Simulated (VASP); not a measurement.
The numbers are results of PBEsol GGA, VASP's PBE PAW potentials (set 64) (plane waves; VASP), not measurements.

Input for VASP

### POSCAR
```
InAs
1
    0.0000000000     3.0752413597     3.0752413597
    3.0752413597     0.0000000000     3.0752413597
    3.0752413597     3.0752413597     0.0000000000
In As
1 1
Direct
  0.0000000000   0.0000000000   0.0000000000
  0.2500000000   0.2500000000   0.2500000000
```

### INCAR
```
# general
SYSTEM  = InAs
PREC    = Accurate
ENCUT   = 400   # plane-wave cut-off (eV)
LREAL   = .FALSE.   # projection in real space or not
LASPH   = .TRUE.   # aspherical one-centre terms

# electronic loop
EDIFF   = 1E-7   # SCF stop (eV)
NELM    = 100   # most electronic steps
ALGO    = Normal   # blocked Davidson
LMAXMIX = 4   # l cut-off of mixed one-centre charges

# smearing
ISMEAR  = 0   # Gaussian
SIGMA   = 0.05

# functional
GGA     = PS   # PBEsol

# ions
ISIF    = 2

# output
LWAVE   = .TRUE.
LCHARG  = .FALSE.
LORBIT  = 11   # lm-projected
```

KPOINTS:
```
Regular mesh
0
G
  12 12 12
0 0 0
```

File KPOINTS_OPT:
```
k-points along high-symmetry lines
16
Line-mode
Reciprocal
  0.000000   0.000000   0.000000 ! GAMMA
 -0.500000  -0.500000   0.000000 ! X

 -0.500000  -0.500000   0.000000 ! X
 -0.375000  -0.375000   0.250000 ! U

 -0.375000   0.000000   0.375000 ! K
  0.000000   0.000000   0.000000 ! GAMMA

  0.000000   0.000000   0.000000 ! GAMMA
  0.000000   0.000000   0.500000 ! L

  0.000000   0.000000   0.500000 ! L
 -0.500000  -0.250000   0.250000 ! W

 -0.500000  -0.250000   0.250000 ! W
 -0.500000  -0.500000   0.000000 ! X
```

POTCAR, in this order: In_d As (PBE.64 set). Program: vasp_std.

The resulting files:

OSZICAR:
```
       N       E                     dE             d eps       ncg     rms          rms(c)
DAV:   1     0.103842050478E+03    0.10384E+03   -0.72620E+03  1897   0.121E+03
DAV:   2    -0.138432910256E+01   -0.10523E+03   -0.10225E+03  1962   0.294E+02
DAV:   3    -0.857542936939E+01   -0.71911E+01   -0.71488E+01  2460   0.850E+01
DAV:   4    -0.875439751711E+01   -0.17897E+00   -0.17888E+00  2131   0.154E+01
DAV:   5    -0.876226334092E+01   -0.78658E-02   -0.78656E-02  2691   0.273E+00    0.410E+00
DAV:   6    -0.851083684302E+01    0.25143E+00   -0.45378E-01  2810   0.131E+01    0.226E+00
DAV:   7    -0.848356366912E+01    0.27273E-01   -0.12092E-01  2558   0.365E+00    0.655E-01
DAV:   8    -0.848200065050E+01    0.15630E-02   -0.11923E-02  2334   0.157E+00    0.191E-01
DAV:   9    -0.848226650423E+01   -0.26585E-03   -0.10718E-03  2341   0.426E-01    0.108E-01
DAV:  10    -0.848231243589E+01   -0.45932E-04   -0.11396E-04  2884   0.127E-01    0.723E-02
DAV:  11    -0.848232892364E+01   -0.16488E-04   -0.52894E-05  2032   0.977E-02    0.405E-02
DAV:  12    -0.848232897387E+01   -0.50227E-07   -0.49886E-06  2057   0.205E-02    0.118E-02
DAV:  13    -0.848232899903E+01   -0.25159E-07   -0.10372E-06  2312   0.644E-03    0.758E-03
DAV:  14    -0.848232902961E+01   -0.30581E-07   -0.69687E-08  1449   0.303E-03
   1 F= -.84823290E+01 E0= -.84823043E+01  d E =-.494078E-04
       N       E                     dE             ncg
       N       E                     dE             ncg
```

### OUTCAR
```
------------------------ aborting loop because EDIFF is reached ----------------------------------------
  FORCE on cell =-STRESS in cart. coord.  units (eV):
  Direction    XX          YY          ZZ          XY          YZ          ZX
  --------------------------------------------------------------------------------------
  Total       -0.5656057     -0.5656057     -0.5656057      0.0000000      0.0000000     -0.0000000
  in kB      -15.5796153    -15.5796153    -15.5796153      0.0000000      0.0000000     -0.0000000
  external PRESSURE =     -15.5796153 kB  Pullay stress =       0.0000000 kB
  volume of cell :       58.17
      direct lattice vectors                 reciprocal lattice vectors
     0.000000000  3.075241360  3.075241360    -0.162588864  0.162588864  0.162588864
     3.075241360  0.000000000  3.075241360     0.162588864 -0.162588864  0.162588864
     3.075241360  3.075241360  0.000000000     0.162588864  0.162588864 -0.162588864
  FREE ENERGIE OF THE ION-ELECTRON SYSTEM (eV)
  ---------------------------------------------------
  free  energy   TOTEN  =        -8.4823290296 eV

  energy  without entropy=       -8.4822796218  energy(sigma->0) =       -8.48230433

 total charge

# of ion       s       p       d       tot
------------------------------------------
    1        0.850   0.689   9.882  11.421
    2        1.228   1.526   0.020   2.774
--------------------------------------------------
tot          2.078   2.216   9.902  14.195
```
(Selected blocks of OUTCAR.)

### OUTCAR
```
 val. band max:        3.8726205949   @ k =   0.0000   0.0000   0.0000

 cond. band min:       4.5037777675   @ k =   0.0833   0.0000   0.0000


 Fermi energy:         3.8892247009

 k-point     1 :       0.0000    0.0000    0.0000
  band No.  band energies     occupation
      1     -10.3616      2.00000
      2     -10.3616      2.00000
      3     -10.3616      2.00000
      4     -10.2536      2.00000
      5     -10.2536      2.00000
      6      -7.6995      2.00000
      7       3.3350      2.00000
      8       3.8726      1.36139
      9       3.8726      1.36139
     10       3.8726      1.36138
     11       7.7054      0.00000
     12       7.7054      0.00000
     13       7.7054      0.00000

 k-point     2 :       0.0833    0.0000    0.0000
  band No.  band energies     occupation
      1     -10.3692      2.00000
      2     -10.3593      2.00000
      3     -10.3593      2.00000
      4     -10.2536      2.00000
      5     -10.2536      2.00000
      6      -7.6328      2.00000
      7       2.4760      2.00000
      8       3.7878      1.99586
      9       3.7878      1.99586
     10       4.5038      0.00000
     11       7.7117      0.00000
     12       7.8327      0.00000
     13       7.8327      0.00000

 k-point     3 :       0.1667    0.0000    0.0000
  band No.  band energies     occupation
      1     -10.3895      2.00000
      2     -10.3533      2.00000
      3     -10.3533      2.00000
      4     -10.2535      2.00000
      5     -10.2535      2.00000
      6      -7.4403      2.00000
      7       1.3321      2.00000
      8       3.5809      2.00000
      9       3.5809      2.00000
     10       4.9121      0.00000
     11       8.0221      0.00000
     12       8.1257      0.00000
     13       8.1257      0.00000

 k-point     4 :       0.2500    0.0000    0.0000
  band No.  band energies     occupation
      1     -10.4160      2.00000
      2     -10.3459      2.00000
      3     -10.3459      2.00000
...
```

Unless said otherwise, spin-orbit coupling is left out, though it shifts the bands of the heavy elements here.

The compound is InAs in the zinc blende structure. PBEsol leaves it without a gap here, whereas real InAs is a semiconductor: at Γ the s-like conduction level (3.3350 eV) has dropped below the threefold p-like level (3.8726 eV), which is only partly filled. The band edges that OUTCAR prints therefore don't bound a real gap. This cell is one point of a volume scan, at 1.03 of the reference volume.
